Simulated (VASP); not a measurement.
# ScAlSe3 (P4mm) in VASP: single point with PBE

Aim: the single point of ScAlSe3 with PBE.

Everything below comes from runs of VASP 6.6.1. Logs are shortened: lines on timing, memory, paths and dates and some standing lists are left out, and cuts for length are marked.

## Step 1: The cell of the first run

Symmetry: P4mm, No. 99, tetragonal system. Conventional cell: a = 4.862 Å, b = 4.862 Å, c = 4.862 Å, α = 90.00°, β = 90.00°, γ = 90.00°. Sc (site symmetry 4mm) has 12 Se at 3.05 to 3.87 Å and 4 Al at 3.99 Å within 4.0 Å. Within 3.2 Å of Al (site symmetry 4mm) lie 6 Se at 2.39 to 2.47 Å. Within 3.2 Å of Se (site symmetry 2mm) lie 2 Al at 2.44 Å and 2 Sc at 3.05 Å. Within 3.2 Å of Se (site symmetry 4mm) lie 2 Al at 2.39 to 2.47 Å.

## Step 2: Single point, PBE (atoms displaced along a vibrational mode)

INCAR

```
SYSTEM = ScAlSe3
PREC = Accurate ; ENCUT = 520
EDIFF = 1E-6 ; ISMEAR = 1
SIGMA = 0.2 ; LREAL = .False.
LASPH = .True. ; NELM = 60
ALGO = Normal ; ISIF = 2
LWAVE = .False. ; LCHARG = .True.
GGA = PE ; LELF = .True.
LVHAR = .True. ; NBANDS = 24
```

KPOINTS

```
Automatic mesh
0
Gamma
  8 8 8
  0 0 0
```

POSCAR

```
ScAlSe3
1.0
    4.8618479548      0.0000000000      0.0000000000
    0.0000000000      4.8618479548      0.0000000000
    0.0000000000      0.0000000000      4.8618479548
Sc Al Se
1 1 3
Direct
    0.0000000000     -0.0925573988      0.0000000000
    0.5000000000      0.4919639791      0.5000000000
    0.5000000000      0.5273401888      0.0000000000
    0.5000000000      0.0007554914      0.5000000000
    0.0000000000      0.5273401888      0.5000000000
```

Potentials or basis: VASP PAW PBE potentials, release 64 (Sc_sv, Al, Se).

Started as:

```console
> cat potpaw_PBE.64/Sc_sv/POTCAR potpaw_PBE.64/Al/POTCAR potpaw_PBE.64/Se/POTCAR > POTCAR
> mpirun -np 1 vasp_std > vasp.out
```

OUTCAR:

```text
SYSTEM = ScAlSe3
   PREC = Accurate
   ENCUT = 520
   EDIFF = 1E-6
   ISMEAR = 1
   LREAL = .False.
   LASPH = .True.
   NELM = 60
   ISIF = 2
   GGA = PE

 ion  position               nearest neighbor table
   1  0.000  0.907  0.000-   3 3.05   5 3.05   5 3.05   3 3.05
   2  0.500  0.492  0.500-   4 2.39   3 2.44   5 2.44   3 2.44   5 2.44   4 2.47
   3  0.500  0.527  0.000-   2 2.44   2 2.44   1 3.05   1 3.05
   4  0.500  0.001  0.500-   2 2.39   2 2.47
   5  0.000  0.527  0.500-   2 2.44   2 2.44   1 3.05   1 3.05

  LATTYP: Found a simple cubic cell.
 ALAT       =     4.8618479548

  Lattice vectors:

 A1 = (   4.8618479548,   0.0000000000,   0.0000000000)
 A2 = (   0.0000000000,   4.8618479548,   0.0000000000)
 A3 = (   0.0000000000,   0.0000000000,   4.8618479548)

Analysis of symmetry for initial positions (statically):
=====================================================================
 Subroutine PRICEL returns:
 Original cell was already a primitive cell.

 Routine SETGRP: Setting up the symmetry group for a
 simple cubic supercell.

 Subroutine GETGRP returns: Found  8 space group operations
 (whereof  8 operations were pure point group operations)
 out of a pool of 48 trial point group operations.

The static configuration has the point symmetry C_4v.

Analysis of symmetry for dynamics (positions and initial velocities):
=====================================================================
 Subroutine PRICEL returns:
 Original cell was already a primitive cell.

 Routine SETGRP: Setting up the symmetry group for a
 simple cubic supercell.

 Subroutine GETGRP returns: Found  8 space group operations
 (whereof  8 operations were pure point group operations)
 out of a pool of 48 trial point group operations.

The dynamic configuration has the point symmetry C_4v.

 Subroutine INISYM returns: Found  8 space group operations
 (whereof  8 operations are pure point group operations),
 and found     1 'primitive' translations

----------------------------------------------------------------------------------------

                                     Primitive cell

  volume of cell :     114.9222

  direct lattice vectors                    reciprocal lattice vectors
     4.861847955  0.000000000  0.000000000     0.205683108  0.000000000  0.000000000
     0.000000000  4.861847955  0.000000000     0.000000000  0.205683108  0.000000000
     0.000000000  0.000000000  4.861847955     0.000000000  0.000000000  0.205683108

  length of vectors
     4.861847955  4.861847955  4.861847955     0.205683108  0.205683108  0.205683108

  position of ions in fractional coordinates (direct lattice)
     0.000000000  0.907442601  0.000000000
     0.500000000  0.491963979  0.500000000
     0.500000000  0.527340189  0.000000000
     0.500000000  0.000755491  0.500000000
     0.000000000  0.527340189  0.500000000

  ion indices of the primitive-cell ions
   primitive index   ion index
                 1           1
                 2           2
                 3           3
                 4           4
                 5           5

----------------------------------------------------------------------------------------

 KPOINTS: Automatic mesh

Automatic generation of k-mesh.
 Grid dimensions read from file:
 generate k-points for:    8    8    8

 Generating k-lattice:

  Cartesian coordinates                     Fractional coordinates (reciprocal lattice)
     0.025710389  0.000000000  0.000000000     0.125000000  0.000000000  0.000000000
     0.000000000  0.025710389  0.000000000     0.000000000  0.125000000  0.000000000
     0.000000000  0.000000000  0.025710389     0.000000000  0.000000000  0.125000000

  Length of vectors
     0.025710389  0.025710389  0.025710389

  Shift w.r.t. Gamma in fractional coordinates (k-lattice)
     0.000000000  0.000000000  0.000000000

 Subroutine IBZKPT returns following result:
 ===========================================

 Found     75 irreducible k-points:

 Following reciprocal coordinates:
            Coordinates               Weight
  0.000000  0.000000  0.000000      1.000000
  0.125000  0.000000  0.000000      4.000000
  0.000000  0.125000  0.000000      2.000000
  0.250000  0.000000  0.000000      4.000000
  0.000000  0.250000  0.000000      2.000000
  0.375000  0.000000  0.000000      4.000000
[... 16 lines left out ...]
  0.375000  0.250000  0.000000      8.000000
  0.000000  0.375000  0.250000      8.000000
 [... further k-points ...]
   k-points           NKPTS =     75   k-points in BZ     NKDIM =     75   number of bands    NBANDS=     24
   number of dos      NEDOS =    301   number of ions     NIONS =      5
   total plane-waves  NPLWV =  46656
   dimension x,y,z NGX =    36 NGY =   36 NGZ =   36
   dimension x,y,z NGXF=    72 NGYF=   72 NGZF=   72
   ions per type =               1   1   3
   NGX,Y,Z   is equivalent  to a cutoff of  12.31, 12.31, 12.31 a.u.
   NGXF,Y,Z  is equivalent  to a cutoff of  24.62, 24.62, 24.62 a.u.
 SYSTEM =  ScAlSe3
   PREC   = accura    normal or accurate (medium, high low for compatibility)
   ISTART =      0    job   : 0-new  1-cont  2-samecut
   ICHARG =      2    charge: 1-file 2-atom 10-const
   ISPIN  =      1    spin polarized calculation?
   LNONCOLLINEAR =      F non collinear calculations
   LSORBIT =      F    spin-orbit coupling
   LASPH  =      T    aspherical Exc in radial PAW
   ENCUT  =  520.0 eV  38.22 Ry    6.18 a.u.   9.04  9.04  9.04*2*pi/ulx,y,z
   NELM   =     60;   NELMIN=  2; NELMDL= -5     # of ELM steps
   EDIFF  = 0.1E-05   stopping-criterion for ELM
   LREAL  =      F    real-space projection
   EDIFFG = 0.1E-04   stopping-criterion for IOM
   NSW    =      0    number of steps for IOM
   IBRION =     -1    ionic relax: 0-MD 1-quasi-New 2-CG
   NFREE  =      0    steps in history (QN), initial steepest desc. (CG)
   ISIF   =      2    stress and relaxation
   ISYM   =      2    0-nonsym 1-usesym 2-fastsym
   POTIM  = 0.5000    time-step for ionic-motion
   TEBEG  =    0.0;   TEEND  =   0.0 temperature during run
   PSTRESS=    0.0 pullay stress
   NELECT =      32.0000    total number of electrons
   NUPDOWN=      -1.0000    fix difference up-down
   EMIN   =  10.00;   EMAX   =-10.00  energy-range for DOS
   EFERMI =   0.00;   METHOD = LEGACY
   ISMEAR =     1;   SIGMA  =   0.20  broadening in eV -4-tet -1-fermi 0-gaus
   EFERMI_NEDOS =   21; number of points for ismear=-14 and -15
   IALGO  =     38    algorithm
   IMIX   =      4    mixing-type and parameters
     AMIX     =   0.40;   BMIX     =  1.00
     AMIX_MAG =   1.60;   BMIX_MAG =  1.00
  volume/ion in A,a.u.               =      22.98       155.11
  Fermi-wavevector in a.u.,A,eV,Ry     =   1.069031  2.020175 15.549096  1.142826
  Thomas-Fermi vector in A             =   2.204697
   LORBIT       =      0    0 simple, 1 ext, 2 COOP (PROOUT), +10 PAW based schemes
   GGA     = PE    functional components
   LHFCALC =     F    Hartree Fock is set to
   AEXX    =    0.0000 exact exchange contribution
   IVDW    =     0    specifies the selected vdW correction
   LEPSILON=     F    determine dielectric tensor
   LRPA    =     F    only Hartree local field effects (RPA)
 non-spin polarized calculation
 Methfessel and Paxton  Order N= 1 SIGMA  =   0.20
  energy-cutoff  :      520.00
  volume of cell :      114.92
 maximum number of plane-waves:      3136
   NGX = 19   NGY = 19   NGZ = 19

 number of electron      32.0000005 magnetization

 Free energy of the ion-electron system (eV)
  ---------------------------------------------------
  ext. energy  EPLUGINS =         0.00000000
  ---------------------------------------------------
  free energy    TOTEN  =       -23.42297596 eV

  energy without entropy =      -23.42297814  energy(sigma->0) =      -23.42297669

 E-fermi :   4.4097     XC(G=0):  -9.5170

 val. band max:        4.3530888639   @ k =   0.2500   0.5000   0.3750
 cond. band min:       4.4240007492   @ k =   0.3750   0.5000   0.3750
 fundamental gap:      0.0709118853
 Fermi energy:         4.4096545384

 k-point     1 :       0.0000    0.0000    0.0000
  band No.  band energies     occupation
      1     -46.8089      2.00000
      2     -25.4422      2.00000
      3     -25.3309      2.00000
      4     -25.3309      2.00000
      5     -10.0437      2.00000
      6      -7.6189      2.00000
[... 16 lines left out ...]
     23       6.2030     -0.00000
     24       9.4322      0.00000

 k-point     2 :       0.1250    0.0000    0.0000
  band No.  band energies     occupation
      1     -46.8088      2.00000
      2     -25.4422      2.00000
      3     -25.3313      2.00000
      4     -25.3309      2.00000
      5      -9.9811      2.00000
      6      -7.7133      2.00000
[... 16 lines left out ...]
     23       6.7259     -0.00000
     24       9.4144      0.00000

 k-point     3 :       0.0000    0.1250    0.0000
  band No.  band energies     occupation
      1     -46.8088      2.00000
      2     -25.4425      2.00000
      3     -25.3309      2.00000
      4     -25.3309      2.00000
      5      -9.9858      2.00000
      6      -7.6127      2.00000
[... 16 lines left out ...]
     23       6.7776     -0.00000
     24       9.6924      0.00000

 k-point     4 :       0.2500    0.0000    0.0000
  band No.  band energies     occupation
      1     -46.8088      2.00000
      2     -25.4420      2.00000
      3     -25.3322      2.00000
      4     -25.3308      2.00000
      5      -9.8032      2.00000
      6      -7.9963      2.00000
[... 16 lines left out ...]
     23       7.7048     -0.00000
     24       9.4470      0.00000

 k-point     5 :       0.0000    0.2500    0.0000
  band No.  band energies     occupation
      1     -46.8088      2.00000
      2     -25.4432      2.00000
      3     -25.3308      2.00000
      4     -25.3308      2.00000
      5      -9.8239      2.00000
      6      -7.8757      2.00000
[... 16 lines left out ...]
     23       7.7659     -0.00000
     24       9.6454      0.00000

 k-point     6 :       0.3750    0.0000    0.0000
  band No.  band energies     occupation
      1     -46.8088      2.00000
      2     -25.4419      2.00000
      3     -25.3331      2.00000
      4     -25.3307      2.00000
      5      -9.5522      2.00000
      6      -8.3547      2.00000
[... 16 lines left out ...]
     23       8.5453      0.00000
     24       9.0147      0.00000
[... 379 lines left out ...]
 k-point    21 :       0.2500    0.2500    0.0000
  band No.  band energies     occupation
      1     -46.8088      2.00000
      2     -25.4430      2.00000
      3     -25.3321      2.00000
      4     -25.3307      2.00000
      5      -9.5877      2.00000
      6      -8.0149      2.00000
[... 16 lines left out ...]
     23       8.2837     -0.00000
     24      10.0792      0.00000

 k-point    22 :       0.2500    0.0000    0.2500
  band No.  band energies     occupation
      1     -46.8088      2.00000
      2     -25.4419      2.00000
      3     -25.3321      2.00000
      4     -25.3320      2.00000
      5      -9.5682      2.00000
      6      -8.0893      2.00000
[... 16 lines left out ...]
     23       8.3187     -0.00000
     24       9.9229      0.00000

 k-point    23 :       0.3750    0.2500    0.0000
  band No.  band energies     occupation
      1     -46.8088      2.00000
      2     -25.4429      2.00000
      3     -25.3330      2.00000
      4     -25.3306      2.00000
      5      -9.3363      2.00000
      6      -8.3183      2.00000
[... 16 lines left out ...]
     23       8.5270      0.00000
     24       9.6663      0.00000

 k-point    24 :       0.0000    0.3750    0.2500
  band No.  band energies     occupation
      1     -46.8088      2.00000
      2     -25.4437      2.00000
      3     -25.3320      2.00000
      4     -25.3306      2.00000
      5      -9.3737      2.00000
      6      -8.1847      2.00000
[... 16 lines left out ...]
     23       8.4546      0.00000
     24       9.7182      0.00000

 [... further k-points ...]

------------------------ aborting loop because EDIFF is reached ----------------------------------------

  FORCE on cell =-STRESS in cart. coord.  units (eV):
  Direction    XX          YY          ZZ          XY          YZ          ZX
  --------------------------------------------------------------------------------------
  -------------------------------------------------------------------------------------
  Total        0.0534612      2.3502385      0.0534612      0.0000000      0.0000000      0.0000000
  in kB        0.7453244     32.7656202      0.7453244      0.0000000      0.0000000      0.0000000
  external PRESSURE =      11.4187563 kB  Pullay stress =       0.0000000 kB

 VOLUME and BASIS-vectors are now :
 -----------------------------------------------------------------------------
  energy-cutoff  :      520.00
  volume of cell :      114.92
      direct lattice vectors                 reciprocal lattice vectors
     4.861847955  0.000000000  0.000000000     0.205683108  0.000000000  0.000000000
     0.000000000  4.861847955  0.000000000     0.000000000  0.205683108  0.000000000
     0.000000000  0.000000000  4.861847955     0.000000000  0.000000000  0.205683108

 POSITION                                       TOTAL-FORCE (eV/Angst)
 -----------------------------------------------------------------------------------
      0.00000      4.41185      0.00000         0.000000     -1.483018     -0.000000
      2.43092      2.39185      2.43092         0.000000     -0.144380      0.000000
      2.43092      2.56385      0.00000         0.000000      0.816635     -0.000000
      2.43092      0.00367      2.43092        -0.000000     -0.005873     -0.000000
      0.00000      2.56385      2.43092         0.000000      0.816635     -0.000000
 -----------------------------------------------------------------------------------
    total drift:                                0.000000      0.000820      0.000001

  FREE ENERGIE OF THE ION-ELECTRON SYSTEM (eV)
  ---------------------------------------------------
  free  energy   TOTEN  =       -23.4229759567 eV

  energy  without entropy=      -23.4229781450  energy(sigma->0) =      -23.42297669
```

It took 74 s on 1 thread of Intel Xeon 6975P-C (Granite Rapids), shared host; peak memory 0.35 GiB.

Results:

- Free energy: -23.4230 eV
- Pressure: 1.1 GPa
- Largest force: 1.483 eV/Å
- Band gap on the k mesh: zero (bands 16 and 17 overlap by 0.73 eV)

Forces in eV/Å, atoms in the order of the input:
```
Sc   0.000 -1.483  0.000
Al   0.000 -0.144  0.000
Se   0.000  0.817  0.000
Se   0.000 -0.006  0.000
Se   0.000  0.817  0.000
```

Levels at points of the mesh, in eV from the Fermi level:
```tsv
k point	band 14	band 15	band 16	band 17	band 18	band 19
(0.00, 0.00, 0.00)	-1.47	-0.68	-0.68	-0.59	0.57	0.66
(0.50, 0.00, 0.00)	-2.02	-1.13	-0.99	0.69	0.88	1.29
(0.00, 0.50, 0.00)	-2.30	-1.38	-1.38	0.68	0.83	1.82
(0.50, 0.50, 0.00)	-2.43	-1.26	0.12	0.76	0.94	1.47
(0.50, 0.00, 0.50)	-2.38	-1.29	-0.41	0.69	0.89	1.50
(0.50, 0.50, 0.50)	-0.20	0.13	0.13	0.66	0.88	0.97
```

Caveat: the cell differs from its parent crystal (atoms displaced along a vibrational mode); forces of over 1 eV/Å act on the atoms, so gaps and moduli don't describe the material at rest.
